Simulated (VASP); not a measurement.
OSZICAR of a VASP run on Hf16CO:

OSZICAR:
```
       N       E                     dE             d eps       ncg     rms          rms(c)
DAV:   1    -0.168159344050E+03   -0.16816E+03   -0.10400E-02   884   0.255E-01    0.259E-01
DAV:   2    -0.168691346711E+03   -0.53200E+00   -0.20473E+00   908   0.317E+00    0.305E+00
DAV:   3    -0.168146533846E+03    0.54481E+00   -0.26690E+00   908   0.284E+00    0.182E-01
DAV:   4    -0.168154969302E+03   -0.84355E-02   -0.72534E-02   772   0.542E-01    0.556E-02
DAV:   5    -0.168155566722E+03   -0.59742E-03   -0.52568E-03   852   0.154E-01    0.323E-02
DAV:   6    -0.168155575868E+03   -0.91461E-05   -0.72810E-04   772   0.579E-02    0.269E-02
DAV:   7    -0.168155561702E+03    0.14166E-04   -0.10156E-04   804   0.236E-02    0.157E-02
DAV:   8    -0.168155554087E+03    0.76144E-05   -0.27134E-05   724   0.155E-02    0.764E-03
DAV:   9    -0.168155552870E+03    0.12177E-05   -0.15983E-05   724   0.104E-02    0.358E-03
DAV:  10    -0.168155553348E+03   -0.47800E-06   -0.34770E-06   508   0.504E-03
   1 F= -.16815555E+03 E0= -.16815753E+03  d E =0.592141E-02
```

**Question.** Which electronic solver shows in the log?

**Answer.** It is blocked Davidson (ALGO = Normal, or the opening steps of other solvers). The INCAR had ALGO = Normal.

**Question.** Can the final energy be trusted as converged?

**Answer.** The run converged. It stopped with EDIFF = 1E-6, NELM = 100 (PBE GGA, plane waves, VASP's PBE PAW potentials (set 64)). This is a single-point run: the electrons are converged, but the geometry isn't fully relaxed (the largest force is 0.11 eV/Å), so the energy isn't that of the relaxed structure.

The cell is a thin slab with vacuum, built from Hf (hcp): (001) face, CO adsorbed.
